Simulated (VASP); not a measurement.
VASP input:

INCAR:
```
LREAL = .FALSE.   # projection in real space or not
IBRION = 2
SIGMA = 0.1
PREC = Accurate
NELM = 100
ISIF = 3
ALGO = Normal
LCHARG = .FALSE.
GGA = PE
ENCUT = 520
ISMEAR = 1
LWAVE = .FALSE.
EDIFF = 1E-6   # SCF stop (eV)
SYSTEM = Sn
EDIFFG = -0.01   # ionic stop
LASPH = .TRUE.
LMAXMIX = 4   # l cut-off of mixed one-centre charges
NSW = 60
```

File POSCAR:
```
Sn
1
    0.0000000000     3.3268854946     3.3268854946
    3.3268854946     0.0000000000     3.3268854946
    3.3268854946     3.3268854946     0.0000000000
Sn
2
Direct
  0.0000000000   0.0000000000   0.0000000000
  0.2500000000   0.2500000000   0.2500000000
```

File KPOINTS:
```
Regular mesh
0
gamma
9 9 9
0 0 0
```

POTCAR, in this order: Sn_d (PBE.64 set). Program: vasp_std.

Task: Translate this PBE calculation to the unnamed code.

Result: One equivalent input (not run):
Unnamed-code input:
```yaml
crystal:
  lattice:
    - [0.0000000, 3.3268855, 3.3268855]
    - [3.3268855, 0.0000000, 3.3268855]
    - [3.3268855, 3.3268855, 0.0000000]
  atoms:
    - { symbol: Sn, position: [0.0000000, 0.0000000, 0.0000000] }
    - { symbol: Sn, position: [0.2500000, 0.2500000, 0.2500000] }
kpoints:
  mp_grid: { grid: [9, 9, 9] }
hamiltonian:
  xc: pbe
  pseudopotentials: { kind: paw }
scf:
  occupations: { method: methfessel_paxton, width: 0.1 }
  max_iter: 100
relax:
  max_steps: 60
  f_tol: 0.01
  cell: {}
output: { forces: true, stress: true, eigenvalues: true }
```
What does not carry over: each code has its own PAW files, so the cut-off isn't converted (ENCUT is set for VASP's; basis.ecutwfc is left out, and the unnamed code then takes the one that its files recommend); the unnamed code stops its SCF on the density residual and VASP on the energy change (EDIFF).

The compound is Sn in the diamond structure, grey tin, stable below 13 °C. It was relaxed first, which changed the volume by +8 %. The start is the result of an earlier pass.
